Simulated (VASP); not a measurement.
# BaGa2H2 in VASP: a series of runs, part 2 of 2

VASP 6.6.1. Earlier steps stand in the parts before.

## Step 3: Single point, PBE

INCAR reads:

```
SYSTEM = BaGa2H2
ALGO = Normal
EDIFF = 1E-6
ENCUT = 520
GGA = PE
ISIF = 2
ISMEAR = -1
LASPH = .True.
LCHARG = .True.
LELF = .True.
LREAL = .False.
LVHAR = .True.
LWAVE = .False.
NBANDS = 49
NELM = 100
PREC = Accurate
SIGMA = 0.05
```

KPOINTS reads:

```
k-points
0
Gamma
  3 3 1
  0 0 0
```

POSCAR reads:

```
BaGa2H2
1.0
   -4.6154720000      0.0000000000      0.0000000000
    0.0973690000      4.8766660000      0.0000000000
    0.0000000000      0.0000000000    -16.4658300000
H Ba Ga
4 2 4
Direct
    0.6007721008      0.9422486592      0.9855408443
    0.0874454961      0.8670956756      0.7248163014
    0.0878020761      0.1510236707      0.8863985599
    0.5896312699      0.0600254354      0.6509442889
    0.5947210882      0.9478430551      0.8157744250
    0.0859873165      0.9238572008      0.5796872068
    0.5783793689      0.5525658308      0.9601782601
    0.0639528291      0.5113690378      0.7175453652
    0.0765012472      0.4660144861      0.8807927690
    0.5828366122      0.4157489974      0.6498018624
```

Potentials or basis: VASP PAW PBE potentials, release 64 (H, Ba_sv, Ga_d).

Run with:

```console
> cat potpaw_PBE.64/H/POTCAR potpaw_PBE.64/Ba_sv/POTCAR potpaw_PBE.64/Ga_d/POTCAR > POTCAR
> mpirun -np 1 vasp_std > vasp.out
```

OUTCAR:

```text
SYSTEM = BaGa2H2
   EDIFF = 1E-6
   ENCUT = 520
   GGA = PE
   ISIF = 2
   ISMEAR = -1
   LASPH = .True.
   LREAL = .False.
   NELM = 100
   PREC = Accurate

 ion  position               nearest neighbor table
   1  0.601  0.942  0.986-   5 2.80
   2  0.087  0.867  0.725-   8 1.74   6 2.41   5 2.76   5 2.80
   3  0.088  0.151  0.886-   9 1.54   5 2.72   5 2.81
   4  0.590  0.060  0.651-  10 1.74   6 2.67   6 2.68   5 2.77
   5  0.595  0.948  0.816-   3 2.72   2 2.76   4 2.77   1 2.80   2 2.80   3 2.81   7 3.06   9 3.44
                             8 3.47   9 3.49   9 3.50  10 3.56   8 3.60   9 3.67  10 3.77   7 3.79
   6  0.086  0.924  0.580-   2 2.41   4 2.67   4 2.68   8 3.03  10 3.48  10 3.56  10 3.56  10 3.60
                             8 3.66   5 4.50   5 4.54
   7  0.578  0.553  0.960-   9 2.69   9 2.69   5 3.06   5 3.79
   8  0.064  0.511  0.718-   2 1.74  10 2.52  10 2.69   9 2.70   6 3.03   5 3.47   5 3.60   6 3.66
                             5 3.82
   9  0.077  0.466  0.881-   3 1.54   7 2.69   7 2.69   8 2.70   5 3.44   5 3.49   5 3.50   5 3.67

  10  0.583  0.416  0.650-   4 1.74   8 2.52   8 2.69   6 3.48   6 3.56   5 3.56   6 3.56   6 3.60
                             5 3.77

  LATTYP: Found a simple monoclinic cell.
 ALAT       =     4.6154720000
 B/A-ratio  =     3.5675289548
 C/A-ratio  =     1.0568015476
 COS(beta)  =    -0.0199623262

  Lattice vectors:

 A1 = (  -4.6154720000,   0.0000000000,   0.0000000000)
 A2 = (   0.0000000000,   0.0000000000,  16.4658300000)
 A3 = (   0.0973690000,   4.8766660000,   0.0000000000)

Analysis of symmetry for initial positions (statically):
=====================================================================
 Subroutine PRICEL returns:
 Original cell was already a primitive cell.

 Routine SETGRP: Setting up the symmetry group for a
 simple monoclinic supercell.

 Subroutine GETGRP returns: Found  1 space group operations
 (whereof  1 operations were pure point group operations)
[... 135 lines left out ...]
  Thomas-Fermi vector in A             =   2.095108
   LORBIT       =      0    0 simple, 1 ext, 2 COOP (PROOUT), +10 PAW based schemes
   GGA     = PE    functional components
[... 5 lines left out ...]
 non-spin polarized calculation
  energy-cutoff  :      520.00
  volume of cell :      370.61
 maximum number of plane-waves:      9997
 NGX is ok and might be reduce to    36
   NGX = 17   NGY = 19   NGZ = 61

 number of electron      75.9999985 magnetization

 Free energy of the ion-electron system (eV)
  ---------------------------------------------------
  ext. energy  EPLUGINS =         0.00000000
  ---------------------------------------------------
  free energy    TOTEN  =       -29.67374565 eV

  energy without entropy =      -29.65086193  energy(sigma->0) =      -29.66230379

 E-fermi :   0.1261     XC(G=0):  -5.6144

 val. band max:        0.0130318149   @ k =   0.0000   0.3333   0.0000
 cond. band min:       0.1497281743   @ k =   0.0000   0.0000   0.0000
 fundamental gap:      0.1366963594
 Fermi energy:         0.1260582276

 k-point     1 :       0.0000    0.0000    0.0000
  band No.  band energies     occupation
      1     -28.5311      2.00000
      2     -27.7310      2.00000
      3     -14.8378      2.00000
      4     -14.7674      2.00000
      5     -14.7607      2.00000
      6     -14.7238      2.00000
[... 249 lines left out ...]
     48       4.1711      0.00000
     49       4.3864      0.00000

------------------------ aborting loop because EDIFF is reached ----------------------------------------

  FORCE on cell =-STRESS in cart. coord.  units (eV):
  Direction    XX          YY          ZZ          XY          YZ          ZX
  --------------------------------------------------------------------------------------
  -------------------------------------------------------------------------------------
  Total       -0.9966993     -0.4616340      1.5852909     -0.4132613      4.1109783      0.2290395
  in kB       -4.3087567     -1.9956555      6.8532533     -1.7865393     17.7718650      0.9901438
  external PRESSURE =       0.1829470 kB  Pullay stress =       0.0000000 kB

 VOLUME and BASIS-vectors are now :
 -----------------------------------------------------------------------------
  energy-cutoff  :      520.00
  volume of cell :      370.61
      direct lattice vectors                 reciprocal lattice vectors
    -4.615472000  0.000000000  0.000000000    -0.216662565  0.004325951  0.000000000
     0.097369000  4.876666000  0.000000000     0.000000000  0.205058128  0.000000000
     0.000000000  0.000000000-16.465830000     0.000000000  0.000000000 -0.060731831

 POSITION                                       TOTAL-FORCE (eV/Angst)
 -----------------------------------------------------------------------------------
     -2.68110      4.59503    -16.22775         0.040038     -1.188344      0.218889
     -0.31917      4.22854    -11.93470         0.021661     -0.292346     -0.005914
     -0.39054      0.73649    -14.59529        -0.034075     -1.283681     -0.001479
     -2.71558      0.29272    -10.71834         0.049051      0.207156      0.005565
     -2.65263      4.62231    -13.43240         0.166029      0.619054     -0.174144
     -0.30692      4.50534     -9.54503        -0.016347      0.575119      0.674788
     -2.61569      2.69468    -15.81013         0.038928      0.807111      0.239551
     -0.24538      2.49378    -11.81498        -0.562763     -0.571610     -1.333201
     -0.30771      2.27260    -14.50298        -0.102403      0.868132     -0.369188
     -2.64959      2.02747    -10.69953         0.399879      0.259408      0.745131
 -----------------------------------------------------------------------------------
    total drift:                               -0.000396      0.003645      0.002399

  FREE ENERGIE OF THE ION-ELECTRON SYSTEM (eV)
  ---------------------------------------------------
  free  energy   TOTEN  =       -29.6737456489 eV

  energy  without entropy=      -29.6508619273  energy(sigma->0) =      -29.66230379
```

Wall time 2.6 min (1 thread of Intel Xeon 6975P-C (Granite Rapids), shared host); peak memory 0.41 GiB.

Results:

```
Free energy            : -29.6737 eV
Largest force          : 1.556 eV/Å
Band gap on the k mesh : 0.14 eV, indirect (least direct gap 0.14 eV)
```

Forces on the atoms (eV/Å):
```
H    0.040 -1.188  0.219
H    0.022 -0.292 -0.006
H   -0.034 -1.284 -0.001
H    0.049  0.207  0.006
Ba   0.166  0.619 -0.174
Ba  -0.016  0.575  0.675
Ga   0.039  0.807  0.240
Ga  -0.563 -0.572 -1.333
Ga  -0.102  0.868 -0.369
Ga   0.400  0.259  0.745
```

Caveat: the k mesh is coarse (spacing up to 0.45 Å⁻¹), so the values aren't converged; spin-orbit coupling is left out, which moves the levels of the heavy elements. Expect the measured gap to be larger: semilocal functionals such as PBE lack the derivative discontinuity.

## Step 4: Single point, PBE

INCAR reads:

```
SYSTEM = BaGa2H2
PREC = Accurate ; ENCUT = 520
EDIFF = 1E-6 ; ISMEAR = -1
SIGMA = 0.05 ; LREAL = .FALSE.
LASPH = .TRUE. ; NELM = 100
ALGO = Normal ; ISIF = 2
LWAVE = .FALSE. ; LCHARG = .FALSE.
GGA = PE ; NBANDS = 49
```

KPOINTS reads:

```
Automatic mesh
0
G
  3 3 1
  0 0 0
```

POSCAR reads:

```
BaGa2H2
1.0
   -4.6154720000      0.0000000000      0.0000000000
    0.0973690000      4.8766660000      0.0000000000
    0.0000000000      0.0000000000    -16.4658300000
H Ba Ga
4 2 4
Direct
    0.5954262582      0.9208703241      0.9994147881
    0.0789952484      0.8744092788      0.7193283910
    0.0845900484      0.1169674118      0.8881569286
    0.5852157548      0.1020543543      0.6482550834
    0.5953056344      0.9471339641      0.8154567975
    0.0858082199      0.9254119515      0.5802746050
    0.5730498547      0.5519781342      0.9592879922
    0.0643492304      0.5119809312      0.7178003174
    0.0793099158      0.4659459967      0.8805396995
    0.5844721398      0.4142159828      0.6500512273
```

Potentials or basis: VASP PAW PBE potentials, release 64 (H, Ba_sv, Ga_d).

Run with:

```console
> cat potpaw_PBE.64/H/POTCAR potpaw_PBE.64/Ba_sv/POTCAR potpaw_PBE.64/Ga_d/POTCAR > POTCAR
> mpirun -np 1 vasp_std > vasp.out
```

OUTCAR:

```text
SYSTEM = BaGa2H2
   PREC = Accurate
   ENCUT = 520
   EDIFF = 1E-6
   ISMEAR = -1
   LREAL = .FALSE.
   LASPH = .TRUE.
   NELM = 100
   ISIF = 2
   GGA = PE

 ion  position               nearest neighbor table
   1  0.595  0.921  0.999-
   2  0.079  0.874  0.719-   8 1.77   6 2.30   5 2.77
   3  0.085  0.117  0.888-   9 1.71   5 2.67   5 2.78
   4  0.585  0.102  0.648-  10 1.52   6 2.69   6 2.72
   5  0.595  0.947  0.815-   3 2.67   2 2.77   3 2.78   7 3.05   9 3.44   8 3.46   9 3.48   9 3.51
                            10 3.55   8 3.59   9 3.67  10 3.76   7 3.79   8 3.82   6 4.49   6 4.53
   6  0.086  0.925  0.580-   2 2.30   4 2.69   4 2.72   8 3.03  10 3.48  10 3.55  10 3.56  10 3.61
                             8 3.65   5 4.49   5 4.53
   7  0.573  0.552  0.959-   9 2.65   9 2.71   5 3.05   5 3.79
   8  0.064  0.512  0.718-   2 1.77  10 2.52   9 2.69  10 2.70   6 3.03   5 3.46   5 3.59   6 3.65
                             5 3.82
   9  0.079  0.466  0.881-   3 1.71   7 2.65   8 2.69   7 2.71   5 3.44   5 3.48   5 3.51   5 3.67

  10  0.584  0.414  0.650-   4 1.52   8 2.52   8 2.70   6 3.48   6 3.55   5 3.55   6 3.56   6 3.61
                             5 3.76

  LATTYP: Found a simple monoclinic cell.
 ALAT       =     4.6154720000
 B/A-ratio  =     3.5675289548
 C/A-ratio  =     1.0568015476
 COS(beta)  =    -0.0199623262

  Lattice vectors:

 A1 = (  -4.6154720000,   0.0000000000,   0.0000000000)
 A2 = (   0.0000000000,   0.0000000000,  16.4658300000)
 A3 = (   0.0973690000,   4.8766660000,   0.0000000000)

Analysis of symmetry for initial positions (statically):
=====================================================================
 Subroutine PRICEL returns:
 Original cell was already a primitive cell.

 Routine SETGRP: Setting up the symmetry group for a
 simple monoclinic supercell.

 Subroutine GETGRP returns: Found  1 space group operations
 (whereof  1 operations were pure point group operations)
 out of a pool of  4 trial point group operations.

The static configuration has the point symmetry C_1 .

Analysis of symmetry for dynamics (positions and initial velocities):
=====================================================================
 Subroutine PRICEL returns:
 Original cell was already a primitive cell.

 Routine SETGRP: Setting up the symmetry group for a
 simple monoclinic supercell.

 Subroutine GETGRP returns: Found  1 space group operations
 (whereof  1 operations were pure point group operations)
 out of a pool of  4 trial point group operations.

The dynamic configuration has the point symmetry C_1 .

 Subroutine INISYM returns: Found  1 space group operations
 (whereof  1 operations are pure point group operations),
 and found     1 'primitive' translations

----------------------------------------------------------------------------------------

                                     Primitive cell

  volume of cell :     370.6148

  direct lattice vectors                    reciprocal lattice vectors
    -4.615472000  0.000000000  0.000000000    -0.216662565  0.004325951  0.000000000
     0.097369000  4.876666000  0.000000000     0.000000000  0.205058128  0.000000000
     0.000000000  0.000000000-16.465830000     0.000000000  0.000000000 -0.060731831

  length of vectors
     4.615472000  4.877637953 16.465830000     0.216705747  0.205058128  0.060731831

[... 55 lines left out ...]
  0.000000  0.333333  0.000000      2.000000
  0.333333  0.333333  0.000000      2.000000
 -0.333333  0.333333  0.000000      2.000000
   k-points           NKPTS =      5   k-points in BZ     NKDIM =      5   number of bands    NBANDS=     49
   number of dos      NEDOS =    301   number of ions     NIONS =     10
   total plane-waves  NPLWV = 163296
   dimension x,y,z NGX =    36 NGY =   36 NGZ =  126
   dimension x,y,z NGXF=    72 NGYF=   72 NGZF=  252
   ions per type =               4   2   4
   NGX,Y,Z   is equivalent  to a cutoff of  12.97, 12.27, 12.72 a.u.
   NGXF,Y,Z  is equivalent  to a cutoff of  25.93, 24.54, 25.44 a.u.
 SYSTEM =  BaGa2H2
   PREC   = accura    normal or accurate (medium, high low for compatibility)
   ISTART =      0    job   : 0-new  1-cont  2-samecut
   ICHARG =      2    charge: 1-file 2-atom 10-const
   ISPIN  =      1    spin polarized calculation?
   LNONCOLLINEAR =      F non collinear calculations
   LSORBIT =      F    spin-orbit coupling
   LASPH  =      T    aspherical Exc in radial PAW
   ENCUT  =  520.0 eV  38.22 Ry    6.18 a.u.   8.58  9.07 30.62*2*pi/ulx,y,z
   NELM   =    100;   NELMIN=  2; NELMDL= -5     # of ELM steps
   EDIFF  = 0.1E-05   stopping-criterion for ELM
   LREAL  =      F    real-space projection
   EDIFFG = 0.1E-04   stopping-criterion for IOM
   NSW    =      0    number of steps for IOM
   IBRION =     -1    ionic relax: 0-MD 1-quasi-New 2-CG
   NFREE  =      0    steps in history (QN), initial steepest desc. (CG)
   ISIF   =      2    stress and relaxation
   ISYM   =      2    0-nonsym 1-usesym 2-fastsym
   POTIM  = 0.5000    time-step for ionic-motion
   TEBEG  =    0.0;   TEEND  =   0.0 temperature during run
   PSTRESS=    0.0 pullay stress
   NELECT =      76.0000    total number of electrons
   NUPDOWN=      -1.0000    fix difference up-down
   EMIN   =  10.00;   EMAX   =-10.00  energy-range for DOS
   EFERMI =   0.00;   METHOD = LEGACY
   ISMEAR =    -1;   SIGMA  =   0.05  broadening in eV -4-tet -1-fermi 0-gaus
   EFERMI_NEDOS =   21; number of points for ismear=-14 and -15
   IALGO  =     38    algorithm
   IMIX   =      4    mixing-type and parameters
     AMIX     =   0.40;   BMIX     =  1.00
     AMIX_MAG =   1.60;   BMIX_MAG =  1.00
  volume/ion in A,a.u.               =      37.06       250.10
  Fermi-wavevector in a.u.,A,eV,Ry     =   0.965395  1.824332 12.680464  0.931988
  Thomas-Fermi vector in A             =   2.095108
   LORBIT       =      0    0 simple, 1 ext, 2 COOP (PROOUT), +10 PAW based schemes
   GGA     = PE    functional components
[... 5 lines left out ...]
 non-spin polarized calculation
  energy-cutoff  :      520.00
  volume of cell :      370.61
 maximum number of plane-waves:      9997
 NGX is ok and might be reduce to    36
   NGX = 17   NGY = 19   NGZ = 61

 number of electron      75.9999991 magnetization

 Free energy of the ion-electron system (eV)
  ---------------------------------------------------
  ext. energy  EPLUGINS =         0.00000000
  ---------------------------------------------------
  free energy    TOTEN  =       -29.60019910 eV

  energy without entropy =      -29.58081733  energy(sigma->0) =      -29.59050821

 E-fermi :   0.1031     XC(G=0):  -5.6206

 val. band max:       -0.0342195296   @ k =   0.0000   0.0000   0.0000
 cond. band min:       0.1475404794   @ k =   0.0000   0.0000   0.0000
 fundamental gap:      0.1817600090
 Fermi energy:         0.1030893811

 k-point     1 :       0.0000    0.0000    0.0000
  band No.  band energies     occupation
      1     -28.5542      2.00000
      2     -27.8626      2.00000
      3     -14.8777      2.00000
      4     -14.7896      2.00000
      5     -14.7882      2.00000
      6     -14.7849      2.00000
[... 249 lines left out ...]
     48       4.1453      0.00000
     49       4.3400      0.00000

------------------------ aborting loop because EDIFF is reached ----------------------------------------

  FORCE on cell =-STRESS in cart. coord.  units (eV):
  Direction    XX          YY          ZZ          XY          YZ          ZX
  --------------------------------------------------------------------------------------
  -------------------------------------------------------------------------------------
  Total       -0.9117124     -0.5152856      1.9073674     -0.5606076      3.9196704      0.3549304
  in kB       -3.9413562     -2.2275929      8.2455985     -2.4235212     16.9448360      1.5343730
  external PRESSURE =       0.6922165 kB  Pullay stress =       0.0000000 kB

 VOLUME and BASIS-vectors are now :
 -----------------------------------------------------------------------------
  energy-cutoff  :      520.00
  volume of cell :      370.61
      direct lattice vectors                 reciprocal lattice vectors
    -4.615472000  0.000000000  0.000000000    -0.216662565  0.004325951  0.000000000
     0.097369000  4.876666000  0.000000000     0.000000000  0.205058128  0.000000000
     0.000000000  0.000000000-16.465830000     0.000000000  0.000000000 -0.060731831

 POSITION                                       TOTAL-FORCE (eV/Angst)
 -----------------------------------------------------------------------------------
     -2.65851      4.49078    -16.45619         0.050942     -1.203839      0.538736
     -0.27946      4.26420    -11.84434        -0.021298     -0.455343     -0.443354
     -0.37903      0.57041    -14.62424        -0.003337      0.318838      0.165374
     -2.69111      0.49768    -10.67406        -0.006850     -1.708740      0.010690
     -2.65540      4.61886    -13.42717         0.187993      0.608294     -0.152126
     -0.30594      4.51292     -9.55470        -0.010730      0.629838      1.021183
     -2.59115      2.69181    -15.79547        -0.086480      0.738826     -0.100770
     -0.24715      2.49676    -11.81918        -0.576956     -0.491743     -1.258533
     -0.32068      2.27226    -14.49882        -0.013435     -0.506526     -0.472928
     -2.65728      2.01999    -10.70363         0.480151      2.070395      0.691727
 -----------------------------------------------------------------------------------
    total drift:                               -0.000262      0.003369      0.002335

  FREE ENERGIE OF THE ION-ELECTRON SYSTEM (eV)
  ---------------------------------------------------
  free  energy   TOTEN  =       -29.6001990982 eV

  energy  without entropy=      -29.5808173283  energy(sigma->0) =      -29.59050821
```

It took 2.5 min on 1 thread of Intel Xeon 6975P-C (Granite Rapids), shared host; peak memory 0.42 GiB.

Results:

| Quantity | Value |
| --- | --- |
| Free energy | -29.6002 eV |
| Largest force | 2.235 eV/Å |
| Band gap on the k mesh | 0.18 eV, direct |

Forces on the atoms (eV/Å):
```
H    0.051 -1.204  0.539
H   -0.021 -0.455 -0.443
H   -0.003  0.319  0.165
H   -0.007 -1.709  0.011
Ba   0.188  0.608 -0.152
Ba  -0.011  0.630  1.021
Ga  -0.086  0.739 -0.101
Ga  -0.577 -0.492 -1.259
Ga  -0.013 -0.507 -0.473
Ga   0.480  2.070  0.692
```

Caveat: the k mesh is coarse (spacing up to 0.45 Å⁻¹), so the values aren't converged; spin-orbit coupling is left out, which moves the levels of the heavy elements.
